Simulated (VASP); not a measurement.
VASP runs on Mg2Sn (antifluorite) share one base input (PBE GGA, plane waves, VASP's PBE PAW potentials (set 64)) and change the settings named in each case.

INCAR:
```
! general
SYSTEM   =  Mg2Sn
PREC     =  Accurate
ENCUT    =  400   ! plane-wave cut-off (eV)
LREAL    =  F
LASPH    =  T   ! aspherical one-centre terms

! electronic loop
EDIFF    =  1E-6   ! SCF stop (eV)
NELM     =  100
ALGO     =  Normal
LMAXMIX  =  4   ! l cut-off of mixed one-centre charges

! smearing
ISMEAR   =  0   ! Gaussian
SIGMA    =  0.05   ! width (eV)

! functional
GGA      =  PE

! ions
ISIF     =  2

! output
LWAVE    =  F
LCHARG   =  F
```

**KPOINTS**
```
Automatic mesh
0
Gamma
5 5 5
0 0 0
```

File POSCAR:
```
Mg2Sn
1
    0.0000000000     3.4476000000     3.4476000000
    3.4476000000     0.0000000000     3.4476000000
    3.4476000000     3.4476000000     0.0000000000
Mg Sn
2 1
Direct
  0.2500000000   0.2500000000   0.2500000000
  0.7500000000   0.7500000000   0.7500000000
  0.0000000000   0.0000000000   0.0000000000
```

POTCAR, in this order: Mg Sn_d (PBE.64 set). Program: vasp_std.

| change | E(σ→0) (eV/atom) | pressure (GPa) | −TS (eV) |
|---|---|---|---|
| base run | -2.4491 | -1.40 | -0.0014 |
| ISMEAR = 1, SIGMA = 0.5 | -2.4488 | -1.42 | 0.0145 |
| ISMEAR = 2, SIGMA = 0.02 | -2.4490 | -1.37 | -0.0002 |
| ISMEAR = 2, SIGMA = 0.3 | -2.4494 | -1.43 | 0.0037 |
| SIGMA = 0.5 | -2.4474 | -1.26 | -0.0950 |
| ISMEAR = 1, SIGMA = 0.02 | -2.4490 | -1.37 | -0.0003 |
| SIGMA = 0.02 | -2.4490 | -1.37 | -0.0005 |
| ISMEAR = -5, SIGMA removed | -2.4477 | -1.55 | 0.0000 |
| ISMEAR = -4, SIGMA removed | -2.4465 | -1.57 | 0.0000 |
 Unless said otherwise, spin-orbit coupling is left out, though it shifts the bands of the heavy elements here.

Left out are runs that ran out of time, are held back, or changed the cell or the kind of run, fixed moments of cells without a moment, rows past the twelfth, gaps on odd meshes, pressures of charged cells and columns that move by less than the noise.

The compound is Mg2Sn in the antifluorite structure. The cell was not relaxed at this level. PBE leaves it without a gap on this 5×5×5 mesh, so some levels are partly filled. The tetrahedron methods (ISMEAR = -4 and -5) leave the variation of these occupations out of the stress, which makes the pressures in those two rows inaccurate.
